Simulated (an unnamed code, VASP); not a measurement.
# HfO2 in two plane-wave programs, part 2 of 2

Aim: how closely do two programs agree when they are given the same cell, functional and k mesh? Of the first pair: The structure shown is the start of the unnamed-code relaxation below; VASP solves that cell, so the two are compared at the walk's first step.

VASP 6.6.1 and the unnamed code.

So far: Set-up; the unnamed code: relaxation, PBE; VASP: single point, PBE, start cell, pair 1.

**3. VASP: single point, PBE, start cell, pair 1 (continued)**

Level of this step: PBE; plane waves and PAW (Hf_pv, O) (VASP).

Numbers of over 12 decimals in the logs are rounded to 6 here.

From OUTCAR (step 3):

```text
ion  position               nearest neighbor table
   1  0.333  0.667  0.348-   3 2.15   2 2.15   3 2.15   2 2.15   3 2.19   2 2.19
   2  0.667  0.333  0.389-   1 2.15   1 2.15   1 2.19
   3  0.667  0.333  0.308-   1 2.15   1 2.15   1 2.19

  LATTYP: Found a base centered orthorhombic cell.
 ALAT       =     3.1181450886
 B/A-ratio  =     1.7840123318
 C/A-ratio  =     9.2041900503

 Subroutine GETGRP returns: Found  4 space group operations
 (whereof  2 operations were pure point group operations)

The static configuration has the point symmetry C_1h.
 The point group associated with its full space group is C_2v.

 Found     43 irreducible k-points:

   k-points           NKPTS =     43   k-points in BZ     NKDIM =     43   number of bands    NBANDS=     17

   dimension x,y,z NGX =    24 NGY =   24 NGZ =  216
   dimension x,y,z NGXF=    48 NGYF=   48 NGZF=  432

   ENCUT  =  520.0 eV  38.22 Ry    6.18 a.u.   5.80  5.93 53.36*2*pi/ulx,y,z

   NELECT =      22.0000    total number of electrons

 k-points in reciprocal lattice and weights: Automatic mesh
   0.00000000  0.00000000  0.00000000       0.007
   0.08333333  0.00000000  0.00000000       0.028
   0.16666667  0.00000000  0.00000000       0.028
   0.25000000  0.00000000  0.00000000       0.028
   0.33333333  0.00000000  0.00000000       0.028
   0.41666667 -0.00000000  0.00000000       0.028
   0.50000000  0.00000000  0.00000000       0.014
   0.00000000  0.08333333  0.00000000       0.014
   0.08333333  0.08333333  0.00000000       0.028
[...]
0.16666667  0.41666667  0.00000000       0.014
   0.00000000  0.50000000  0.00000000       0.007

 dipolmoment           0.000000      0.000000      0.000005 electrons x Angstroem

 average (electrostatic) potential at core
       1 -48.2607       2 -80.2447       3 -80.2447

 E-fermi :  -5.4519

 k-point     1 :       0.0000    0.0000    0.0000
  band No.  band energies     occupation
    ...
      7      -9.6907      2.00000
      8      -9.4619      2.00000
      9      -8.2785      2.00000
     10      -8.2239      2.00000
     11      -6.6001      2.00000
     12      -3.0958      0.00000
     13      -1.4144      0.00000
     14      -0.6997      0.00000
     15      -0.3370      0.00000
     16      -0.1168      0.00000
    ...

 k-point     2 :       0.0833    0.0000    0.0000
  band No.  band energies     occupation
    ...
      7      -9.7480      2.00000
      8      -9.5010      2.00000
      9      -8.3670      2.00000
     10      -8.3123      2.00000
     11      -6.5483      2.00000
     12      -2.9115      0.00000
     13      -1.5736      0.00000
     14      -0.6215      0.00000
     15      -0.2874      0.00000
     16      -0.1283      0.00000
    ...

 k-point     3 :       0.1667    0.0000    0.0000
  band No.  band energies     occupation
    ...
      7     -10.0466      2.00000
      8      -9.2653      2.00000
      9      -8.5933      2.00000
     10      -8.5293      2.00000
     11      -6.4637      2.00000
     12      -3.1490      0.00000
     13      -1.0056      0.00000
     14      -0.6014      0.00000
     15      -0.4860      0.00000
     16       0.2248      0.00000
    ...

  Total       -1.6820368     -3.0835650     -0.5145863      0.0000000      0.0000000      0.0000000
  in kB      -10.8268891    -19.8482076     -3.3122754      0.0000000      0.0000000      0.0000000
  external PRESSURE =     -11.3291240 kB  Pullay stress =       0.0000000 kB

  energy-cutoff  :      520.00
  volume of cell :      248.91
      direct lattice vectors                 reciprocal lattice vectors
     3.118145089  0.000000000  0.000000000     0.320703486  0.179765285  0.000000000
    -1.559072544  2.781404645  0.000000000     0.000000000  0.359530571  0.000000000
     0.000000000  0.000000000 28.700000000     0.000000000  0.000000000  0.034843206

 POSITION                                       TOTAL-FORCE (eV/Angst)
 -----------------------------------------------------------------------------------
      0.00000      1.85511     10.00000         0.000000     -0.028879      0.000000
      1.55907      0.92671     11.16086        -0.000000      0.014439     -0.200469
      1.55907      0.92671      8.83914        -0.000000      0.014439      0.200469
 -----------------------------------------------------------------------------------
    total drift:                               -0.001110     -0.000002      0.000075

  FREE ENERGIE OF THE ION-ELECTRON SYSTEM (eV)
  ---------------------------------------------------
  free  energy   TOTEN  =       -28.0899456323 eV

  energy  without entropy=      -28.0899456323  energy(sigma->0) =      -28.08994563

 vacuum level on the upper side and lower side of the slab         1.630         1.630

 total charge
# of ion       s       p       d       tot
------------------------------------------
    1        0.311   6.559   1.504   8.374
    2        1.569   3.436   0.000   5.005
    3        1.569   3.436   0.000   5.005
--------------------------------------------------
tot          3.448  13.431   1.504  18.383

[... 3 further parts left out ...]
```

The run ends at a pressure of -1.13 GPa, with forces up to 0.20 eV/Å.

**4. Comparison**

Known differences besides the potentials themselves: fixed occupations in the unnamed code, narrow Gaussian smearing in VASP; the unnamed code cuts the interaction across the vacuum, VASP repeats the sheet with a dipole correction (LDIPOL); the data sets hold 38 valence electrons in the unnamed code (on its PAW soft_1 files) and 22 in VASP; the cutoff is 420 eV in the unnamed code and 520 eV in VASP. Total energies have different zeros and are not compared.

Forces (eV/Å; atoms numbered as in POSCAR):

```tsv
atom	unnamed code x, y, z	VASP x, y, z
Hf1	0.000, -0.016, 0.000	0.000, -0.029, 0.000
O2	0.000, 0.008, -0.053	0.000, 0.014, -0.200
O3	0.000, 0.008, 0.053	0.000, 0.014, 0.200
```

The forces differ by 70 meV/Å r.m.s., where the r.m.s. force is 0.026 eV/Å in the unnamed code and 0.095 eV/Å in VASP: the atoms lie near their places of rest in the unnamed code, so a percentage would say little (all taken over all components). Where the cell holds vacuum, a pressure given here is an average over it and none of the material.

**5. Other set-ups**

Further runs change the set-up of one program: the unnamed code's method, potentials or start, or VASP's data sets, cutoff or form of LDA. The table gives that difference for each run.

```tsv
run	r.m.s. force difference (meV/Å)
as above	70
VASP with the data sets Hf_sv and O	39
```

**6. The unnamed code: relaxation, PBE**

This run makes the geometry at which the two programs are then compared.

The structure compared here is the end of the unnamed-code relaxation.

This is the run of step 2 again, met here at its other cell.

**7. VASP: single point, PBE, relaxed atoms in a fixed cell, pair 2**

The same cell, functional and mesh now go to VASP, with its own data sets.

INCAR

```
SYSTEM = HfO2
PREC = Accurate
ENCUT = 520
EDIFF = 1E-06
NELM = 120
ISMEAR = 0
SIGMA = 0.01
LREAL = .FALSE.
ALGO = Normal
GGA = PE
NBANDS = 17
LASPH = .TRUE.
LORBIT = 11
LWAVE = .FALSE.
LCHARG = .FALSE.
ISIF = 2
LDIPOL = .TRUE.
IDIPOL = 3
DIPOL = 0.5 0.5 0.348
LVHAR = .TRUE.
GGA_COMPAT = .FALSE.
EFERMI = MIDGAP
NELMDL = -8
```

POSCAR

```
HfO2
1.0
    3.1181450886      0.0000000000      0.0000000000
   -1.5590725443      2.7814046452      0.0000000000
    0.0000000000      0.0000000000     28.7000000000
Hf O
1 2
Direct
    0.3333307265      0.6666614530      0.3484320557
    0.6666679701      0.3333359402      0.3888127526
    0.6666679701      0.3333359402      0.3080513588
```

KPOINTS

```
Automatic mesh
0
Gamma
12 12 1
0 0 0
```

Potentials, in the order of the species: Hf_pv and O (PBE family, release 64).

Run with:

```console
$ mpirun -np 1 vasp_std
```

Log:

```text
[... set-up lines as in an earlier step ...]
 entering main loop
       N       E                     dE             d eps       ncg     rms          rms(c)
DAV:   1     0.144957600482E+03    0.14496E+03   -0.10165E+04  1822   0.954E+02
DAV:   2    -0.137881085540E+02   -0.15875E+03   -0.15222E+03  2081   0.214E+02
DAV:   3    -0.335053113060E+02   -0.19717E+02   -0.19648E+02  1821   0.814E+01
DAV:   4    -0.338386628018E+02   -0.33335E+00   -0.33225E+00  2240   0.115E+01
[...]
DAV:  22    -0.280906455703E+02   -0.65170E-05   -0.18492E-07  1428   0.118E-03    0.907E-04
DAV:  23    -0.280906514515E+02   -0.58812E-05   -0.26197E-07  1470   0.124E-03    0.264E-04
DAV:  24    -0.280906524510E+02   -0.99958E-06   -0.15098E-08  1238   0.406E-04
   1 F= -.28090652E+02 E0= -.28090652E+02  d E =0.000000E+00
```

Hardware: 1 MPI rank of Intel Xeon 6975P-C (Granite Rapids), shared host.

OUTCAR, selected parts (step 7):

```text
  Total       -1.6603806     -3.0604624     -0.3913253      0.0000000      0.0000000      0.0000000
  in kB      -10.6874927    -19.6995019     -2.5188720      0.0000000      0.0000000      0.0000000
  external PRESSURE =     -10.9686222 kB  Pullay stress =       0.0000000 kB

 POSITION                                       TOTAL-FORCE (eV/Angst)
 -----------------------------------------------------------------------------------
      0.00000      1.85426     10.00000        -0.000000     -0.012952      0.000000
      1.55907      0.92714     11.15893         0.000000      0.006476     -0.147773
      1.55907      0.92714      8.84107         0.000000      0.006476      0.147773
 -----------------------------------------------------------------------------------
    total drift:                               -0.000000      0.000023      0.000075

  FREE ENERGIE OF THE ION-ELECTRON SYSTEM (eV)
  ---------------------------------------------------
  free  energy   TOTEN  =       -28.0906524510 eV

  energy  without entropy=      -28.0906524510  energy(sigma->0) =      -28.09065245

[... 2 parts as in an earlier step ...]

[... 1 further part left out ...]
[key lines of the parts left out:]
E-fermi :  -5.4441
```

The run ends at a pressure of -1.10 GPa, with forces up to 0.15 eV/Å.

**8. Side by side**

What differs besides the data sets and the points named for the pairs above, as far as they apply: the data sets hold 38 valence electrons in the unnamed code (on its PAW soft_1 files) and 22 in VASP. Total energies have different zeros and are not compared.

Both answers:

```tsv
quantity	unnamed code	VASP	difference
gap on the k mesh (eV)	1.918	1.882	+0.036
```

Forces (eV/Å; atoms numbered as in POSCAR):

```tsv
atom	unnamed code x, y, z	VASP x, y, z
Hf1	0.000, 0.000, 0.000	0.000, -0.013, 0.000
O2	0.000, 0.000, 0.000	0.000, 0.006, -0.148
O3	0.000, 0.000, 0.000	0.000, 0.006, 0.148
```

The forces differ by 70 meV/Å r.m.s., where the r.m.s. force is 0.000 eV/Å in the unnamed code and 0.070 eV/Å in VASP: the atoms lie near their places of rest in the unnamed code, so a percentage would say little (all taken over all components). A gap on the mesh is an upper bound, since the band edges may lie between its points; neither run holds spin-orbit coupling, which can move the band edges of a compound of Hf. Where the cell holds vacuum, a pressure given here is an average over it and none of the material.

**9. Summary of results**

```
r.m.s. force difference (single point, PBE, start cell, pair 1)                    : 70 meV/Å
r.m.s. force difference (single point, PBE, relaxed atoms in a fixed cell, pair 2) : 70 meV/Å
```

What this shows: The r.m.s. force difference is 70 meV/Å (single point, PBE, relaxed atoms in a fixed cell, pair 2), beyond the 12 meV/Å picked in this series as the mark of a large difference. The data sets hold unlike numbers of valence electrons (38 in the unnamed code and 22 in VASP), so part of the differences may come from the potentials. Single point, PBE, start cell, pair 1, VASP with the data sets Hf_sv and O: r.m.s. force difference goes from 70 to 39 meV/Å. What causes the difference of the single point, PBE, relaxed atoms in a fixed cell, pair 2 pair stays open here. How closely two codes agree says nothing of how well the functional describes the real material.

[Lines on the potential files, build, host, timing and source positions are cut from VASP's logs without a mark.]

[Logs are printed without paths, hosts, clocks, repeated set-up lines and the standing remarks that a program may print on its own settings, such as how far it seeks lower states.]

[Hosts, paths, dates, database ids (printed as entryN), source tags and the programs' standing remarks are cut or masked in the printed files.]

[VASP runs that did not converge can be left out without a line of their own.]
